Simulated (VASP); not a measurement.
Set up this calculation in VASP 6.6.1, as the native input.

- Task: electrostatic potential
- Functional: PBE
- Potentials or basis: VASP PAW PBE potentials, release 64 (Al, N, Si, C)
- Cutoff: 520 eV
- k mesh: 7 × 5 × 1
- Occupations: gaussian, width 0.05 eV
- Spin: no spin polarisation
- Further INCAR settings: ALGO = Normal; EDIFF = 1e-06

The structure of AlSiCN (an interface model) lies in POSCAR:

```
AlSiCN                                  
1.0
    3.0787381452      0.0000000000      0.0000000000
    0.0000000000      4.3539932400      0.0000000000
    0.0000000000      0.0000000000     24.9111025523
  Al              N               Si              C             
     8     8     8     8
Direct
     0.0000000000000000    0.9927483053647572    0.9991770283258927
     0.5000000000000000    0.4824532739764417    0.0623186877574073
     0.0000000000000000    0.9833266065778203    0.1256061004472446
     0.5000000000000000    0.4834940358631853    0.1880985242883282
     0.0000000000000000    0.9834840608309919    0.2512449805880814
     0.5000000000000000    0.4833143918454054    0.3137271895446475
     0.0000000000000000    0.9824137307340570    0.3769922033429278
     0.5000000000000000    0.4927102240347486    0.4400998944176428
     0.0000000000000000    0.2307589460272632    0.0631455948874818
     0.5000000000000000    0.7312995517100539    0.9987570529401665
     0.0000000000000000    0.2310708215995567    0.1884574679887862
     0.5000000000000000    0.7308450867456746    0.1250953170412454
     0.0000000000000000    0.2308598216403250    0.3142383865514805
     0.5000000000000000    0.7310719369802046    0.2508864405387667
     0.0000000000000000    0.2313492074709478    0.4405158592973674
     0.5000000000000000    0.7307926822852931    0.3761636477668057
     0.0000000000000000    0.0080777284891522    0.5024255164100002
     0.5000000000000000    0.5185360555703766    0.5643080793716634
     0.0000000000000000    0.0180620330049318    0.6261030348680231
     0.5000000000000000    0.5184156057065177    0.6886432371344005
     0.0000000000000000    0.0184184348063758    0.7505521861181437
     0.5000000000000000    0.5180701571824591    0.8130999693201321
     0.0000000000000000    0.0185368872329298    0.8749099254029399
     0.5000000000000000    0.5080786323179900    0.9368179046571330
     0.0000000000000000    0.2678363380830188    0.5634285042594849
     0.5000000000000000    0.7682565204219202    0.5029112100939259
     0.0000000000000000    0.2675839114319645    0.6882925900754550
     0.5000000000000000    0.7672804631510118    0.6265837134955592
     0.0000000000000000    0.2672629964438764    0.8126198010562325
     0.5000000000000000    0.7675716088611710    0.7508997016388774
     0.0000000000000000    0.2682062035761302    0.9363288196135318
     0.5000000000000000    0.7678137400334489    0.8757894523602276
```

These files were run (other wordings do the same):

INCAR

```
SYSTEM = AlSiCN
PREC = Accurate
ENCUT = 520
EDIFF = 1E-6
ISMEAR = 0
SIGMA = 0.05
LREAL = .False.
LASPH = .True.
NELM = 100
ALGO = Normal
ISIF = 2
LWAVE = .False.
LCHARG = .True.
GGA = PE
LVHAR = .True.
KPAR = 8
```

KPOINTS

```
regular mesh
0
Gamma
  7 5 1
  0 0 0
```

Potentials or basis: VASP PAW PBE potentials, release 64 (Al, N, Si, C).

Launch:

```console
$ cat potpaw_PBE.64/Al/POTCAR potpaw_PBE.64/N/POTCAR potpaw_PBE.64/Si/POTCAR potpaw_PBE.64/C/POTCAR > POTCAR
$ mpirun -np 8 vasp_std > vasp.out
```

It gave:

```yaml
Pressure: 2.9 GPa
Largest_force: 0.019 eV/Å
Band_gap_on_the_k_mesh: 1.42 eV, direct
```

Run time: 93 s on 8 MPI ranks on Intel(R) Xeon(R) Platinum 8488C (Sapphire Rapids), on a shared host, peak memory 0.53 GiB a rank.
